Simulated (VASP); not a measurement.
A convergence study with VASP on Ta (bcc): one setting is varied, all else stays as given below, so the limit is that of these other settings. The cell's lengths are 1 % over those of the tabulated start, so it is off equilibrium.

```xyz
1
Lattice="-1.6665 1.6665 1.6665 1.6665 -1.6665 1.6665 1.6665 1.6665 -1.6665" Properties=species:S:1:pos:R:3 pbc="T T T"
Ta     0.0000     0.0000     0.0000
```

Computed with PBE GGA, VASP's PBE PAW potentials (set 64) (plane waves; VASP). The tightest run used: 1000 eV cut-off, 17×17×17 Γ-centred mesh, first-order Methfessel-Paxton smearing of 0.10 eV, potentials Ta_pv.

The reference is ENCUT = 1000, which took about 40 core-seconds. The timings are rough (shared machines, no repeats); factors under 2 mean little.

Task: Of the settings ENCUT = 150; ENCUT = 200; ENCUT = 250; ENCUT = 300; ENCUT = 350; ENCUT = 400; ENCUT = 450; ENCUT = 500; ENCUT = 550; ENCUT = 600; ENCUT = 650; ENCUT = 700; ENCUT = 750; ENCUT = 800; ENCUT = 850; ENCUT = 1000, which is the lowest that keeps the difference from the reference in the stress, largest component (GPa) within 0.5 from there on, and what does it cost?

Result: ENCUT = 350; its cost over the reference is about 1/3.
| setting | difference in the stress, largest component (GPa) | cost over the reference |
|---|---|---|
| ENCUT = 150 | 56.74 | about 1/10 |
| ENCUT = 200 | 3.99 | about 1/10 |
| ENCUT = 250 | 0.68 | about 1/8 |
| ENCUT = 300 | 0.61 | about 1/7 |
| ENCUT = 350 | 0.23 | about 1/3 |
| ENCUT = 400 | 0.07 | about 1/3 |
| ENCUT = 450 | 0.05 | about 1/3 |
| ENCUT = 500 | 0.04 | about 1/2 |
| ENCUT = 550 | 0.03 | about 1/3 |
| ENCUT = 600 | 0.02 | about 1/3 |
| ENCUT = 650 | 0.01 | about 1/2 |
| ENCUT = 700 | 0.00 | within a factor of 2 |
| ENCUT = 750 | 0.00 | within a factor of 2 |
| ENCUT = 800 | 0.00 | within a factor of 2 |
| ENCUT = 850 | 0.00 | within a factor of 2 |
| ENCUT = 1000 | 0.00 | reference |

Left out are rungs that failed or repeat a setting and relaxations that didn't move; long series are thinned to 24 rows.

The compound is Ta in the bcc structure. The cell was not relaxed at this level.
